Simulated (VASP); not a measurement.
Wanted: the native input for a VASP 6.6.1 run.

```
Task                   : single point
Functional             : TB-mBJ
Potentials or basis    : VASP PAW PBE potentials, release 54 (Ti_sv, As)
Cutoff                 : 520 eV
k mesh                 : 8 × 8 × 9
Occupations            : gaussian, width 0.01 eV
Spin                   : no spin polarisation
Further INCAR settings : ALGO = Normal; EDIFF = 1e-06; NBANDS = 16
```

Crystal: TiAs.

```
Ti As
1.0
     3.53786    0.00000    0.00000
     0.00000    3.53786    0.00000
     0.00000    0.00000    2.77135
Ti As
1 1
Direct
  0.00000 0.00000 0.00000
  0.50000 0.50000 0.00000
```

The cell was built by a generator and needn't be a form met in nature.

The cell isn't the ideal one: volume scaled by 0.96.

One way to write it, as run:

POSCAR

```
TiAs
1.0
    3.5378601394      0.0000000000      0.0000000000
    0.0000000000      3.5378601394      0.0000000000
    0.0000000000      0.0000000000      2.7713515619
Ti As
1 1
Cartesian
    0.0000000000      0.0000000000      0.0000000000
    1.7689300697      1.7689300697      0.0000000000
```

INCAR.step1

```
PREC     = Accurate       # precision mode
ENCUT    = 520            # plane-wave cutoff, eV
EDIFF    = 1E-5           # SCF threshold, eV
ISMEAR   = 0              # smearing method
SIGMA    = 0.01           # smearing width, eV
LREAL    = F              # projectors in reciprocal space
LASPH    = T              # aspherical terms in the spheres
NELM     = 100            # most SCF steps
ALGO     = Normal         # electronic algorithm
ISIF     = 2              # what is computed and relaxed
LWAVE    = T              # write WAVECAR
NBANDS   = 16             # bands
GGA      = PE             # functional
```

INCAR.step2

```
PREC     = Accurate       # precision mode
ENCUT    = 520            # plane-wave cutoff, eV
EDIFF    = 1E-6           # SCF threshold, eV
ISMEAR   = 0              # smearing method
SIGMA    = 0.01           # smearing width, eV
LREAL    = F              # projectors in reciprocal space
LASPH    = T              # aspherical terms in the spheres
NELM     = 100            # most SCF steps
ALGO     = Normal         # electronic algorithm
ISIF     = 2              # what is computed and relaxed
LWAVE    = F              # write WAVECAR
LCHARG   = T              # write CHGCAR
METAGGA  = MBJ            # meta-GGA
LELF     = T              # ELF
LVHAR    = T            
NBANDS   = 16             # bands
ISTART   = 1
```

KPOINTS

```
regular mesh
0
Gamma
  8 8 9
```

Potentials or basis: VASP PAW PBE potentials, release 54 (Ti_sv, As).

Run with:

```console
$ cat potpaw_PBE.54/Ti_sv/POTCAR potpaw_PBE.54/As/POTCAR > POTCAR
$ cp INCAR.step1 INCAR
$ mpirun -np 1 vasp_std > vasp.out
$ cp INCAR.step2 INCAR
$ mpirun -np 1 vasp_std > vasp.out
```

Results of the run:

```json
{
  "Band gap on the k mesh": "none (metal or under the smearing width)"
}
```

Wall time 97 s on 1 thread of Intel(R) Xeon(R) Platinum 8488C (Sapphire Rapids), with other jobs on the host, peak memory 0.18 GiB.
